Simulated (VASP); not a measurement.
All values below come from PBE GGA, VASP's PBE PAW potentials (set 64) (plane waves; VASP).

VASP input:

POSCAR:
```
Ga31ZnAs32
1
   11.5222104212    -0.0000000000    -0.0000000000
   -0.0000000000    11.5222104212     0.0000000000
    0.0000000000     0.0000000000    11.5222104212
Ga As Zn
31 32 1
Direct
  0.5000000000   0.0000000000   0.0000000000
  0.7500000000   0.2500000000   0.0000000000
  0.7500000000   0.0000000000   0.2500000000
  0.0000000000   0.0000000000   0.0000000000
  0.2500000000   0.2500000000   0.0000000000
  0.5000000000   0.5000000000   0.0000000000
  0.7500000000   0.7500000000   0.0000000000
  0.2500000000   0.0000000000   0.2500000000
  0.5000000000   0.2500000000   0.2500000000
  0.7500000000   0.5000000000   0.2500000000
  0.5000000000   0.0000000000   0.5000000000
  0.7500000000   0.2500000000   0.5000000000
  0.7500000000   0.0000000000   0.7500000000
  0.0000000000   0.5000000000   0.0000000000
  0.2500000000   0.7500000000   0.0000000000
  0.0000000000   0.2500000000   0.2500000000
  0.2500000000   0.5000000000   0.2500000000
  0.5000000000   0.7500000000   0.2500000000
  0.0000000000   0.0000000000   0.5000000000
  0.2500000000   0.2500000000   0.5000000000
  0.7500000000   0.7500000000   0.5000000000
  0.2500000000   0.0000000000   0.7500000000
  0.5000000000   0.2500000000   0.7500000000
  0.7500000000   0.5000000000   0.7500000000
  0.0000000000   0.7500000000   0.2500000000
  0.0000000000   0.5000000000   0.5000000000
  0.2500000000   0.7500000000   0.5000000000
  0.0000000000   0.2500000000   0.7500000000
  0.2500000000   0.5000000000   0.7500000000
  0.5000000000   0.7500000000   0.7500000000
  0.0000000000   0.7500000000   0.7500000000
  0.6250000000   0.1250000000   0.1250000000
  0.8750000000   0.3750000000   0.1250000000
  0.8750000000   0.1250000000   0.3750000000
  0.1250000000   0.1250000000   0.1250000000
  0.3750000000   0.3750000000   0.1250000000
  0.6250000000   0.6250000000   0.1250000000
  0.8750000000   0.8750000000   0.1250000000
  0.3750000000   0.1250000000   0.3750000000
  0.6254130000   0.3791350000   0.3785160000
  0.8750000000   0.6250000000   0.3750000000
  0.6250000000   0.1250000000   0.6250000000
  0.8750000000   0.3750000000   0.6250000000
  0.8750000000   0.1250000000   0.8750000000
  0.1250000000   0.6250000000   0.1250000000
  0.3750000000   0.8750000000   0.1250000000
  0.1250000000   0.3750000000   0.3750000000
  0.3759360000   0.6266890000   0.3753570000
  0.6250000000   0.8750000000   0.3750000000
  0.1250000000   0.1250000000   0.6250000000
  0.3760740000   0.3791450000   0.6264650000
  0.6228940000   0.6213760000   0.6265390000
  0.8750000000   0.8750000000   0.6250000000
  0.3750000000   0.1250000000   0.8750000000
  0.6250000000   0.3750000000   0.8750000000
  0.8750000000   0.6250000000   0.8750000000
  0.1250000000   0.8750000000   0.3750000000
  0.1250000000   0.6250000000   0.6250000000
  0.3750000000   0.8750000000   0.6250000000
  0.1250000000   0.3750000000   0.8750000000
  0.3750000000   0.6250000000   0.8750000000
  0.6250000000   0.8750000000   0.8750000000
  0.1250000000   0.8750000000   0.8750000000
  0.4995300000   0.4975620000   0.5034130000
```

KPOINTS:
```
Automatic mesh
0
Gamma
1 1 1
0 0 0
```

INCAR:
```
# general
SYSTEM  = Ga31ZnAs32
PREC    = Normal
ENCUT   = 400
LREAL   = Auto
LASPH   = .True.
ISYM    = 0
NELECT  = 264.0

# electronic loop
EDIFF   = 1E-5
NELM    = 100
NELMIN  = 4
ALGO    = Fast
LMAXMIX = 4

# smearing
ISMEAR  = 0
SIGMA   = 0.05

# functional
GGA     = PE

# ions
IBRION  = 2
NSW     = 60
ISIF    = 2
EDIFFG  = -0.03

# output
LWAVE   = .True.
LCHARG  = .False.
```

POTCAR, in this order: Ga As Zn (PBE.64 set). Program: vasp_gam.

The run wrote:

### OSZICAR
```
       N       E                     dE             d eps       ncg     rms          rms(c)
DAV:   1     0.166817909992E+04    0.16682E+04   -0.95239E+04   330   0.115E+03
DAV:   2    -0.357501267145E+02   -0.17039E+04   -0.16224E+04   410   0.223E+02
DAV:   3    -0.255485674462E+03   -0.21974E+03   -0.21315E+03   383   0.856E+01
DAV:   4    -0.264152561135E+03   -0.86669E+01   -0.85833E+01   388   0.190E+01
DAV:   5    -0.264400620685E+03   -0.24806E+00   -0.24725E+00   428   0.289E+00    0.205E+01
RMM:   6    -0.259853956521E+03    0.45467E+01   -0.78980E+00   330   0.460E+00    0.124E+01
RMM:   7    -0.259143766381E+03    0.71019E+00   -0.10123E+01   330   0.497E+00    0.327E+00
RMM:   8    -0.259124461711E+03    0.19305E-01   -0.10583E+00   337   0.267E+00    0.181E+00
RMM:   9    -0.259083840360E+03    0.40621E-01   -0.55228E-01   330   0.137E+00    0.615E-01
RMM:  10    -0.259073030694E+03    0.10810E-01   -0.44660E-02   333   0.527E-01    0.280E-01
RMM:  11    -0.259077441184E+03   -0.44105E-02   -0.26726E-02   338   0.277E-01    0.214E-01
RMM:  12    -0.259076596865E+03    0.84432E-03   -0.59664E-03   331   0.168E-01    0.289E-02
RMM:  13    -0.259076692624E+03   -0.95759E-04   -0.15231E-03   333   0.662E-02    0.370E-02
RMM:  14    -0.259076715705E+03   -0.23082E-04   -0.28853E-04   348   0.395E-02    0.137E-02
RMM:  15    -0.259076721829E+03   -0.61235E-05   -0.81908E-05   290   0.170E-02
   1 F= -.25907672E+03 E0= -.25903902E+03  d E =-.259077E+03
       N       E                     dE             d eps       ncg     rms          rms(c)
DAV:   1    -0.259133335437E+03   -0.56620E-01   -0.27930E+00   367   0.291E+00    0.443E-01
RMM:   2    -0.259142053516E+03   -0.87181E-02   -0.10304E-01   330   0.589E-01    0.180E-01
RMM:   3    -0.259143253868E+03   -0.12004E-02   -0.14672E-02   342   0.236E-01    0.835E-02
RMM:   4    -0.259143361549E+03   -0.10768E-03   -0.28121E-03   353   0.944E-02    0.518E-02
RMM:   5    -0.259143385461E+03   -0.23912E-04   -0.60760E-04   342   0.494E-02    0.184E-02
RMM:   6    -0.259143398870E+03   -0.13409E-04   -0.14822E-04   321   0.239E-02    0.120E-02
RMM:   7    -0.259143401909E+03   -0.30395E-05   -0.32005E-05   228   0.112E-02
   2 F= -.25914340E+03 E0= -.25910566E+03  d E =-.666801E-01
       N       E                     dE             d eps       ncg     rms          rms(c)
DAV:   1    -0.259152791257E+03   -0.93924E-02   -0.11594E+00   356   0.187E+00    0.287E-01
RMM:   2    -0.259156393720E+03   -0.36025E-02   -0.42800E-02   330   0.385E-01    0.115E-01
RMM:   3    -0.259156874280E+03   -0.48056E-03   -0.60100E-03   337   0.154E-01    0.528E-02
RMM:   4    -0.259156923955E+03   -0.49674E-04   -0.11993E-03   355   0.623E-02    0.328E-02
RMM:   5    -0.259156934329E+03   -0.10374E-04   -0.24817E-04   340   0.323E-02    0.129E-02
RMM:   6    -0.259156939252E+03   -0.49231E-05   -0.53737E-05   257   0.150E-02
   3 F= -.25915694E+03 E0= -.25911920E+03  d E =-.802174E-01
       N       E                     dE             d eps       ncg     rms          rms(c)
DAV:   1    -0.259163033461E+03   -0.60991E-02   -0.32248E-01   372   0.105E+00    0.158E-01
RMM:   2    -0.259164006708E+03   -0.97325E-03   -0.12475E-02   330   0.210E-01    0.549E-02
RMM:   3    -0.259164162363E+03   -0.15565E-03   -0.18896E-03   339   0.850E-02    0.317E-02
RMM:   4    -0.259164166860E+03   -0.44967E-05   -0.30806E-04   340   0.355E-02    0.153E-02
RMM:   5    -0.259164172008E+03   -0.51486E-05   -0.81106E-05   298   0.185E-02
   4 F= -.25916417E+03 E0= -.25912618E+03  d E =-.723276E-02
       N       E                     dE             d eps       ncg     rms          rms(c)
DAV:   1    -0.259165249030E+03   -0.10822E-02   -0.18836E-01   356   0.806E-01    0.121E-01
RMM:   2    -0.259165836306E+03   -0.58728E-03   -0.74158E-03   330   0.163E-01    0.429E-02
RMM:   3    -0.259165936324E+03   -0.10002E-03   -0.11573E-03   341   0.664E-02    0.258E-02
RMM:   4    -0.259165938953E+03   -0.26299E-05   -0.18175E-04   342   0.279E-02    0.123E-02
RMM:   5    -0.259165942208E+03   -0.32548E-05   -0.49310E-05   264   0.146E-02
   5 F= -.25916594E+03 E0= -.25912780E+03  d E =-.900296E-02
       N       E                     dE             d eps       ncg     rms          rms(c)
DAV:   1    -0.259168034658E+03   -0.20957E-02   -0.80872E-02   364   0.535E-01    0.866E-02
RMM:   2    -0.259168245266E+03   -0.21061E-03   -0.30544E-03   330   0.107E-01    0.365E-02
RMM:   3    -0.259168290369E+03   -0.45103E-04   -0.53129E-04   349   0.442E-02    0.192E-02
RMM:   4    -0.259168292243E+03   -0.18742E-05   -0.69289E-05   281   0.184E-02
   6 F= -.25916829E+03 E0= -.25912995E+03  d E =-.235004E-02
       N       E                     dE             d eps       ncg     rms          rms(c)
DAV:   1    -0.259168862420E+03   -0.57205E-03   -0.77539E-02   356   0.524E-01    0.847E-02
RMM:   2    -0.259169066851E+03   -0.20443E-03   -0.29439E-03   330   0.105E-01    0.365E-02
RMM:   3    -0.259169113420E+03   -0.46570E-04   -0.52774E-04   351   0.435E-02    0.198E-02
RMM:   4    -0.259169115497E+03   -0.20770E-05   -0.67064E-05   278   0.183E-02
   7 F= -.25916912E+03 E0= -.25913065E+03  d E =-.317329E-02
       N       E                     dE             d eps       ncg     rms          rms(c)
DAV:   1    -0.259169885653E+03   -0.77223E-03   -0.54353E-02   364   0.437E-01    0.703E-02
RMM:   2    -0.259170034142E+03   -0.14849E-03   -0.20713E-03   330   0.858E-02    0.256E-02
RMM:   3    -0.259170064800E+03   -0.30659E-04   -0.35800E-04   346   0.358E-02    0.144E-02
RMM:   4    -0.259170066356E+03   -0.15556E-05   -0.47624E-05   248   0.147E-02
   8 F= -.25917007E+03 E0= -.25913154E+03  d E =-.950859E-03
       N       E                     dE             d eps       ncg     rms          rms(c)
DAV:   1    -0.259170208593E+03   -0.14379E-03   -0.42931E-02   356   0.387E-01    0.620E-02
RMM:   2    -0.259170327898E+03   -0.11931E-03   -0.16470E-03   330   0.764E-02    0.228E-02
RMM:   3    -0.259170353429E+03   -0.25531E-04   -0.28952E-04   346   0.320E-02    0.131E-02
RMM:   4    -0.259170354667E+03   -0.12379E-05   -0.37811E-05   234   0.132E-02
   9 F= -.25917035E+03 E0= -.25913181E+03  d E =-.123917E-02
```

File OUTCAR:
```
------------------------ aborting loop because EDIFF is reached ----------------------------------------
  FORCE on cell =-STRESS in cart. coord.  units (eV):
  Direction    XX          YY          ZZ          XY          YZ          ZX
  --------------------------------------------------------------------------------------
  Total       -7.2999781     -7.3053570     -7.2771164      0.2143384     -0.0260923     -0.1191145
  in kB       -7.6458317     -7.6514655     -7.6218868      0.2244932     -0.0273285     -0.1247579
  external PRESSURE =      -7.6397280 kB  Pullay stress =       0.0000000 kB
  volume of cell :     1529.70
      direct lattice vectors                 reciprocal lattice vectors
    11.522210421  0.000000000  0.000000000     0.086788903  0.000000000  0.000000000
     0.000000000 11.522210421  0.000000000     0.000000000  0.086788903  0.000000000
     0.000000000  0.000000000 11.522210421     0.000000000  0.000000000  0.086788903
  FREE ENERGIE OF THE ION-ELECTRON SYSTEM (eV)
  ---------------------------------------------------
  free  energy   TOTEN  =      -259.1703546672 eV

  energy  without entropy=     -259.0932707433  energy(sigma->0) =     -259.13181271

 reached required accuracy - stopping structural energy minimisation
```
(Selected blocks of OUTCAR.)

File CONTCAR:
```
Ga31ZnAs32
   1.00000000000000
    11.5222104212000005    0.0000000000000000    0.0000000000000000
     0.0000000000000000   11.5222104212000005    0.0000000000000000
     0.0000000000000000    0.0000000000000000   11.5222104212000005
  Ga              As              Zn
    31    32     1
Direct
     0.5000141999992064    0.0001533446521089    0.0003161747477728
     0.7496782564225247    0.2501263180407994    0.0000396961798553
     0.7496574456826284    0.9996909709084414    0.2504809087160859
     0.0000035293183369    0.9999500884341299    0.0000452349485732
     0.2505039881207483    0.2503555433594701    0.0006099423619064
     0.4999749967141776    0.4999484809748152    0.0002658887576219
     0.7496323264919297    0.7496468751061054    0.0003475704053830
     0.2505038332709895    0.0005904638966699    0.2505546762594107
     0.5023172797758215    0.2515554998004313    0.2515311856749310
     0.7489491451356317    0.4979120284774772    0.2513569798954180
     0.4999838447247030    0.0001006506294624    0.5000493648266401
     0.7489007215465950    0.2512463330471861    0.4979359076593556
     0.7496300927480837    0.0003042008503423    0.7496353324719237
     0.9999141797834586    0.4998989237207733    0.0003768495024563
     0.2502203307856018    0.7498002283433205    0.0000117343988463
     0.0004230953650554    0.2503932328544972    0.2504838318889526
     0.2512439531581504    0.5021687183546220    0.2512692585666259
     0.4978994539272452    0.7489473519582844    0.2512373441887660
     0.9998702518833513    0.9999562283463893    0.5001023345609761
     0.2511865316590373    0.2512882298949423    0.5024331499327126
     0.7486910260732668    0.7487714492304405    0.5022913525800039
     0.2502878672815686    0.9997444288079390    0.7497350866953643
     0.4977522636939178    0.2511719875057125    0.7490535262445988
     0.7489891877244231    0.5019782365200255    0.7492030761047987
     0.9996957966109502    0.7497127356239940    0.2505007481287504
     0.0000565077630174    0.4999947843364119    0.5000344201815077
     0.2510982297235169    0.7490505188877590    0.4979223628012051
     0.9998248175810244    0.2501785564975965    0.7497316828654667
     0.2507617100675918    0.4980003743098789    0.7493460996306706
     0.5021432517361933    0.7489788098091346    0.7491963412448430
     0.0001637721124189    0.7497897125128374    0.7496431314679430
     0.6250428401897570    0.1248860717296479    0.1250900245416912
     0.8750987073533449    0.3749515824237472    0.1250582659309208
     0.8751549924450183    0.1249230783966696    0.3749853029364303
     0.1250975280655452    0.1251084972241005    0.1251239138595145
     0.3751932248084656    0.3752471277124507    0.1257926200784451
     0.6248478189711254    0.6248574188495419    0.1257283169571788
     0.8749203617633617    0.8749598778130403    0.1251111655097570
     0.3752810368123977    0.1258074966172973    0.3752918161149968
     0.6238645607702884    0.3764459841501880    0.3763760023388893
     0.8744577005196216    0.6249311651210273    0.3752211844360634
     0.6248055675642588    0.1256900266550573    0.6247939582313602
     0.8745015280935332    0.3751750816925677    0.6249192933402844
     0.8749236842119777    0.1250435247414406    0.8749589029365913
     0.1248116883150954    0.6250372944437816    0.1249980877613229
     0.3750340136105267    0.8752953741000591    0.1250062730649206
     0.1257327971267922    0.3752672101108105    0.3751722886659418
     0.3760504937782263    0.6241275287782128    0.3760714921835643
     0.6247820919090151    0.8744503415186403    0.3751938967620878
     0.1248369005257704    0.1247750083371429    0.6250382328740768
     0.3757443897969688    0.3760265765597656    0.6243855197042401
     0.6240403276605088    0.6241662550703292    0.6243091569210791
     0.8750907778507884    0.8752440362665820    0.6250539591220422
     0.3749339648000611    0.1248240736447803    0.8752893938000696
     0.6249422867186217    0.3750794962903849    0.8746233650407632
     0.8752667325555719    0.6250846915092974    0.8752654103540883
     0.1248684528010283    0.8753361452504721    0.3750168906287180
     0.1256177276430488    0.6249317375321178    0.6248253205976820
     0.3752166028872039    0.8744575505875584    0.6248535516523698
     0.1247758726949896    0.3749087864485329    0.8754265173124450
     0.3750692090460296    0.6249519339805285    0.8746366726782878
     0.6250983464670857    0.8753913240553574    0.8753229868829838
     0.1250554047485649    0.8749698639478357    0.8749312090974749
     0.4997174806142507    0.5001495327490344    0.5006778137943572
```

The cell is charged, with a uniform compensating background. The supercell is sampled at Γ alone, which is coarse: total energies, pressure and levels can be off, energies of defects by several tenths of an eV.

The cell is a supercell with a defect, built from GaAs (zinc blende): Zn_Ga, charge +1. Zn on a Ga site is a shallow acceptor, so this charge leaves two holes, shared by three partly filled levels at the top of the valence band, and is not a localised charge state of the defect. The run is not spin-polarised, so no state with unpaired spins was tried.
